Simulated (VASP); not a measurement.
# H14SO6 in VASP: further runs

Runs on H14SO6. Level: PBE. Tasks: single point.

Everything below comes from runs of VASP 6.6.1. Logs are shortened: lines on timing, memory, paths and dates and some standing lists are left out, and cuts for length are marked.

## (1) Starting point

The cell holds a amorphous, 21 atoms: a = 6.214 Å, b = 6.214 Å, c = 6.214 Å, α = 90.00°, β = 90.00°, γ = 90.00°.

The cell was built by a generator and needn't be a form met in nature.

## (2) Single point, PBE

The input, INCAR:

```
ALGO = Normal ; EDIFF = 1E-7
ENCUT = 520 ; GGA = PE
ISIF = 2 ; ISMEAR = -1
LASPH = T ; LCHARG = F
LREAL = Auto ; LWAVE = F
NBANDS = 44 ; NELM = 100
PREC = Accurate ; SIGMA = 0.05
```

The input, KPOINTS:

```
k-points
0
Gamma
  1 1 1
```

The input, POSCAR:

```
H14SO6
1.0
    6.2144650000      0.0000000000      0.0000000000
    0.0000000000      6.2144650000      0.0000000000
    0.0000000000      0.0000000000      6.2144650000
O H S
6 14 1
Direct
    0.5024567682      0.5344949243      0.8485686218
    0.2751644751      0.3733708372      0.5053854193
    0.9349960133      0.2024953073      0.1268974884
    0.8024825950      0.5809349638      0.2727024772
    0.5297801178      0.1196241350      0.2668934494
    0.3940805846      0.8504030516      0.5116771918
    0.4048779742      0.5130932429      0.9712501398
    0.4318151281      0.4454768029      0.7407556403
    0.2948443671      0.5242929198      0.4768873909
    0.3483807536      0.2994304417      0.3847475205
    0.9393407156      0.3408821194      0.1983919774
    0.9324535579      0.2294163697     -0.0274681730
    0.8992246316      0.6950558093      0.2760816901
    0.7717156666      0.5658250549      0.1140403880
    0.5355569627      0.0149972685      0.1536576359
    0.6794309727      0.1570851232      0.2507697766
    0.4942340169      0.9491082499      0.4318473111
    0.4775793250      0.7829153435      0.6258141288
    0.1032590899      0.8827469460      0.7048555266
   -0.1060911921      0.6338115992      0.6528478316
   -0.0651544421      0.7722145028      0.8033032610
```

Potentials or basis: VASP PAW PBE potentials, release 64 (O, H, S).

Launch:

```sh
> cat potpaw_PBE.64/O/POTCAR potpaw_PBE.64/H/POTCAR potpaw_PBE.64/S/POTCAR > POTCAR
> mpirun -np 1 vasp_gam > vasp.out
```

OUTCAR:

```text
EDIFF = 1E-7
   ENCUT = 520
   GGA = PE
   ISIF = 2
   ISMEAR = -1
   LASPH = T
   LREAL = Auto
   NELM = 100
   PREC = Accurate

 ion  position               nearest neighbor table
   1  0.502  0.534  0.849-   8 0.97   7 0.98
   2  0.275  0.373  0.505-   9 0.96  10 0.99
   3  0.935  0.202  0.127-  11 0.97  12 0.97
   4  0.802  0.581  0.273-  13 0.93  14 1.01
   5  0.530  0.120  0.267-  15 0.96  16 0.96
   6  0.394  0.850  0.512-  18 0.97  17 1.00
   7  0.405  0.513  0.971-   1 0.98
   8  0.432  0.445  0.741-   1 0.97
   9  0.295  0.524  0.477-   2 0.96
  10  0.348  0.299  0.385-   2 0.99
  11  0.939  0.341  0.198-   3 0.97
  12  0.932  0.229  0.973-   3 0.97
  13  0.899  0.695  0.276-   4 0.93
  14  0.772  0.566  0.114-   4 1.01
  15  0.536  0.015  0.154-   5 0.96
  16  0.679  0.157  0.251-   5 0.96
  17  0.494  0.949  0.432-   6 1.00
  18  0.478  0.783  0.626-   6 0.97
  19  0.103  0.883  0.705-  21 1.39
  20  0.894  0.634  0.653-  21 1.30
  21  0.935  0.772  0.803-  20 1.30  19 1.39

  LATTYP: Found a simple cubic cell.
 ALAT       =     6.2144650000

  Lattice vectors:

 A1 = (   6.2144650000,   0.0000000000,   0.0000000000)
 A2 = (   0.0000000000,   6.2144650000,   0.0000000000)
 A3 = (   0.0000000000,   0.0000000000,   6.2144650000)

Analysis of symmetry for initial positions (statically):
=====================================================================
 Subroutine PRICEL returns:
 Original cell was already a primitive cell.

 Routine SETGRP: Setting up the symmetry group for a
 simple cubic supercell.

 Subroutine GETGRP returns: Found  1 space group operations
 (whereof  1 operations were pure point group operations)
 out of a pool of 48 trial point group operations.

The static configuration has the point symmetry C_1 .

Analysis of symmetry for dynamics (positions and initial velocities):
=====================================================================
 Subroutine PRICEL returns:
 Original cell was already a primitive cell.

 Routine SETGRP: Setting up the symmetry group for a
 simple cubic supercell.

 Subroutine GETGRP returns: Found  1 space group operations
 (whereof  1 operations were pure point group operations)
 out of a pool of 48 trial point group operations.

The dynamic configuration has the point symmetry C_1 .

 Subroutine INISYM returns: Found  1 space group operations
 (whereof  1 operations are pure point group operations),
 and found     1 'primitive' translations

----------------------------------------------------------------------------------------

                                     Primitive cell

  volume of cell :     240.0000

  direct lattice vectors                    reciprocal lattice vectors
     6.214465000  0.000000000  0.000000000     0.160914898  0.000000000  0.000000000
     0.000000000  6.214465000  0.000000000     0.000000000  0.160914898  0.000000000
     0.000000000  0.000000000  6.214465000     0.000000000  0.000000000  0.160914898

  length of vectors
     6.214465000  6.214465000  6.214465000     0.160914898  0.160914898  0.160914898

  position of ions in fractional coordinates (direct lattice)
     0.502456768  0.534494924  0.848568622
     0.275164475  0.373370837  0.505385419
     0.934996013  0.202495307  0.126897488
     0.802482595  0.580934964  0.272702477
     0.529780118  0.119624135  0.266893449
     0.394080585  0.850403052  0.511677192
     0.404877974  0.513093243  0.971250140
     0.431815128  0.445476803  0.740755640
     0.294844367  0.524292920  0.476887391
     0.348380754  0.299430442  0.384747520
     0.939340716  0.340882119  0.198391977
     0.932453558  0.229416370  0.972531827
     0.899224632  0.695055809  0.276081690
     0.771715667  0.565825055  0.114040388
     0.535556963  0.014997268  0.153657636
     0.679430973  0.157085123  0.250769777
     0.494234017  0.949108250  0.431847311
     0.477579325  0.782915344  0.625814129
     0.103259090  0.882746946  0.704855527
     0.893908808  0.633811599  0.652847832
     0.934845558  0.772214503  0.803303261

  ion indices of the primitive-cell ions
   primitive index   ion index
                 1           1
                 2           2
                 3           3
                 4           4
                 5           5
                 6           6
                 7           7
                 8           8
                 9           9
                10          10
                11          11
                12          12
                13          13
                14          14
                15          15
                16          16
                17          17
                18          18
                19          19
                20          20
                21          21

----------------------------------------------------------------------------------------

 KPOINTS: k-points

Automatic generation of k-mesh.
 Grid dimensions read from file:
 generate k-points for:    1    1    1

 Generating k-lattice:

  Cartesian coordinates                     Fractional coordinates (reciprocal lattice)
     0.160914898  0.000000000  0.000000000     1.000000000  0.000000000  0.000000000
     0.000000000  0.160914898  0.000000000     0.000000000  1.000000000  0.000000000
     0.000000000  0.000000000  0.160914898     0.000000000  0.000000000  1.000000000

  Length of vectors
     0.160914898  0.160914898  0.160914898

  Shift w.r.t. Gamma in fractional coordinates (k-lattice)
     0.000000000  0.000000000  0.000000000

 Subroutine IBZKPT returns following result:
 ===========================================

 Found      1 irreducible k-points:

 Following reciprocal coordinates:
            Coordinates               Weight
  0.000000  0.000000  0.000000      1.000000
   k-points           NKPTS =      1   k-points in BZ     NKDIM =      1   number of bands    NBANDS=     44
   number of dos      NEDOS =    301   number of ions     NIONS =     21
   total plane-waves  NPLWV = 110592
   dimension x,y,z NGX =    48 NGY =   48 NGZ =   48
   dimension x,y,z NGXF=    96 NGYF=   96 NGZF=   96
   ions per type =               6  14   1
   NGX,Y,Z   is equivalent  to a cutoff of  12.84, 12.84, 12.84 a.u.
   NGXF,Y,Z  is equivalent  to a cutoff of  25.68, 25.68, 25.68 a.u.
 SYSTEM =  unknown system
   PREC   = accura    normal or accurate (medium, high low for compatibility)
   ISTART =      0    job   : 0-new  1-cont  2-samecut
   ICHARG =      2    charge: 1-file 2-atom 10-const
   ISPIN  =      1    spin polarized calculation?
   LNONCOLLINEAR =      F non collinear calculations
   LSORBIT =      F    spin-orbit coupling
   LASPH  =      T    aspherical Exc in radial PAW
   ENCUT  =  520.0 eV  38.22 Ry    6.18 a.u.  11.55 11.55 11.55*2*pi/ulx,y,z
   NELM   =    100;   NELMIN=  2; NELMDL= -5     # of ELM steps
   EDIFF  = 0.1E-06   stopping-criterion for ELM
   LREAL  =      T    real-space projection
   EDIFFG = 0.1E-05   stopping-criterion for IOM
   NSW    =      0    number of steps for IOM
   IBRION =     -1    ionic relax: 0-MD 1-quasi-New 2-CG
   NFREE  =      0    steps in history (QN), initial steepest desc. (CG)
   ISIF   =      2    stress and relaxation
   ISYM   =      2    0-nonsym 1-usesym 2-fastsym
   POTIM  = 0.5000    time-step for ionic-motion
   TEBEG  =    0.0;   TEEND  =   0.0 temperature during run
   PSTRESS=    0.0 pullay stress
   NELECT =      56.0000    total number of electrons
   NUPDOWN=      -1.0000    fix difference up-down
   EMIN   =  10.00;   EMAX   =-10.00  energy-range for DOS
   EFERMI =   0.00;   METHOD = LEGACY
   ISMEAR =    -1;   SIGMA  =   0.05  broadening in eV -4-tet -1-fermi 0-gaus
   EFERMI_NEDOS =   21; number of points for ismear=-14 and -15
   IALGO  =     38    algorithm
   IMIX   =      4    mixing-type and parameters
     AMIX     =   0.40;   BMIX     =  1.00
     AMIX_MAG =   1.60;   BMIX_MAG =  1.00
  volume/ion in A,a.u.               =      11.43        77.12
  Fermi-wavevector in a.u.,A,eV,Ry     =   1.007861  1.904580 13.820564  1.015783
  Thomas-Fermi vector in A             =   2.140692
   LORBIT       =      0    0 simple, 1 ext, 2 COOP (PROOUT), +10 PAW based schemes
   GGA     = PE    functional components
   LHFCALC =     F    Hartree Fock is set to
   AEXX    =    0.0000 exact exchange contribution
   IVDW    =     0    specifies the selected vdW correction
   LEPSILON=     F    determine dielectric tensor
   LRPA    =     F    only Hartree local field effects (RPA)
 non-spin polarized calculation
  energy-cutoff  :      520.00
  volume of cell :      240.00
 maximum number of plane-waves:      3226
 NGX is ok and might be reduce to    48
   NGX = 23   NGY = 23   NGZ = 23

 number of electron      55.9999995 magnetization

 Free energy of the ion-electron system (eV)
  ---------------------------------------------------
  ext. energy  EPLUGINS =         0.00000000
  ---------------------------------------------------
  free energy    TOTEN  =       -97.60131626 eV

  energy without entropy =      -97.60131626  energy(sigma->0) =      -97.60131626

 E-fermi :  -1.6016     XC(G=0):  -6.6145

 val. band max:       -2.8243516086   @ k =   0.0000   0.0000   0.0000
 cond. band min:       1.0462490631   @ k =   0.0000   0.0000   0.0000
 fundamental gap:      3.8706006717
 Fermi energy:        -1.6016075173

 k-point     1 :       0.0000    0.0000    0.0000
  band No.  band energies     occupation
      1     -23.3819      2.00000
      2     -22.7465      2.00000
      3     -22.1098      2.00000
      4     -22.0637      2.00000
      5     -21.5304      2.00000
      6     -20.8385      2.00000
      7     -14.9833      2.00000
      8     -10.6250      2.00000
      9     -10.3387      2.00000
     10     -10.0353      2.00000
     11      -9.8957      2.00000
     12      -9.4334      2.00000
     13      -8.9301      2.00000
     14      -7.7985      2.00000
     15      -7.5280      2.00000
     16      -6.9484      2.00000
     17      -6.4592      2.00000
     18      -6.2565      2.00000
     19      -5.9734      2.00000
     20      -5.4911      2.00000
     21      -5.0934      2.00000
     22      -4.5268      2.00000
     23      -4.4161      2.00000
     24      -4.2028      2.00000
     25      -4.0229      2.00000
     26      -3.6503      2.00000
     27      -3.1764      2.00000
     28      -2.8244      2.00000
     29       1.0462      0.00000
     30       3.5065      0.00000
     31       3.7091      0.00000
     32       4.0878      0.00000
     33       4.4683      0.00000
     34       4.9556      0.00000
     35       5.6196      0.00000
     36       5.8752      0.00000
     37       6.2587      0.00000
     38       6.5071      0.00000
     39       6.9263      0.00000
     40       7.2813      0.00000
 [bands above 40 left out]

------------------------ aborting loop because EDIFF is reached ----------------------------------------

  FORCE on cell =-STRESS in cart. coord.  units (eV):
  Direction    XX          YY          ZZ          XY          YZ          ZX
  --------------------------------------------------------------------------------------
  -------------------------------------------------------------------------------------
  Total        2.9074092      7.5978939      3.0390620      1.8795624      0.8000349      0.3437645
  in kB       19.4091047     50.7215561     20.2879842     12.5474680      5.3408240      2.2948821
  external PRESSURE =      30.1395484 kB  Pullay stress =       0.0000000 kB

 VOLUME and BASIS-vectors are now :
 -----------------------------------------------------------------------------
  energy-cutoff  :      520.00
  volume of cell :      240.00
      direct lattice vectors                 reciprocal lattice vectors
     6.214465000  0.000000000  0.000000000     0.160914898  0.000000000  0.000000000
     0.000000000  6.214465000  0.000000000     0.000000000  0.160914898  0.000000000
     0.000000000  0.000000000  6.214465000     0.000000000  0.000000000  0.160914898

 POSITION                                       TOTAL-FORCE (eV/Angst)
 -----------------------------------------------------------------------------------
      3.12250      3.32160      5.27340        -0.030299      0.091875      1.301405
      1.71000      2.32030      3.14070        -0.127972     -0.496666     -0.057691
      5.81050      1.25840      0.78860         0.171787     -1.100497     -0.499261
      4.98700      3.61020      1.69470        -1.888785     -2.032298     -1.491728
      3.29230      0.74340      1.65860         0.040674      0.271662     -0.521159
      2.44900      5.28480      3.17980        -0.105280     -0.652859      0.397792
      2.51610      3.18860      6.03580         0.364297      0.290687     -0.201544
      2.68350      2.76840      4.60340        -0.197315     -0.572569     -0.911232
      1.83230      3.25820      2.96360         0.007200      0.967300     -0.287801
      2.16500      1.86080      2.39100        -0.141167     -0.070695      0.470205
      5.83750      2.11840      1.23290         0.184478      0.753534      0.381970
      5.79470      1.42570      6.04377        -0.037989      0.031486      0.092472
      5.58820      4.31940      1.71570         1.697043      2.055054      0.166469
      4.79580      3.51630      0.70870        -0.101520      0.307682      1.285684
      3.32820      0.09320      0.95490        -0.922896     -0.754701     -0.942651
      4.22230      0.97620      1.55840         1.521748      1.037101      0.135656
      3.07140      5.89820      2.68370        -0.687073     -0.264594      0.550734
      2.96790      4.86540      3.88910         0.029077     -0.083388      0.217983
      0.64170      5.48580      4.38030        -0.455198     -0.766259      0.047461
      5.55516      3.93880      4.05710        -0.030206     -0.794904     -1.180669
      5.80956      4.79890      4.99210         0.709396      1.783050      1.045905
 -----------------------------------------------------------------------------------
    total drift:                               -0.001971      0.011558     -0.000269

  FREE ENERGIE OF THE ION-ELECTRON SYSTEM (eV)
  ---------------------------------------------------
  free  energy   TOTEN  =       -97.6013162640 eV

  energy  without entropy=      -97.6013162640  energy(sigma->0) =      -97.60131626
```

It took 27 s on 1 thread of Intel Xeon Platinum 8259CL at 2.50GHz (Skylake/Cascade Lake), shared host; peak memory 0.29 GiB.

What came out:

```yaml
Free_energy: -97.6013 eV
Pressure: 3.0 GPa
Largest_force: 3.150 eV/Å
Band_gap_on_the_k_mesh: 3.87 eV, direct
```

Forces on the atoms (eV/Å):
```
O   -0.030  0.092  1.301
O   -0.128 -0.497 -0.058
O    0.172 -1.100 -0.499
O   -1.889 -2.032 -1.492
O    0.041  0.272 -0.521
O   -0.105 -0.653  0.398
H    0.364  0.291 -0.202
H   -0.197 -0.573 -0.911
H    0.007  0.967 -0.288
H   -0.141 -0.071  0.470
H    0.184  0.754  0.382
H   -0.038  0.031  0.092
H    1.697  2.055  0.166
H   -0.102  0.308  1.286
H   -0.923 -0.755 -0.943
H    1.522  1.037  0.136
H   -0.687 -0.265  0.551
H    0.029 -0.083  0.218
H   -0.455 -0.766  0.047
H   -0.030 -0.795 -1.181
S    0.709  1.783  1.046
```

(Part 1 of 3 ends here.)
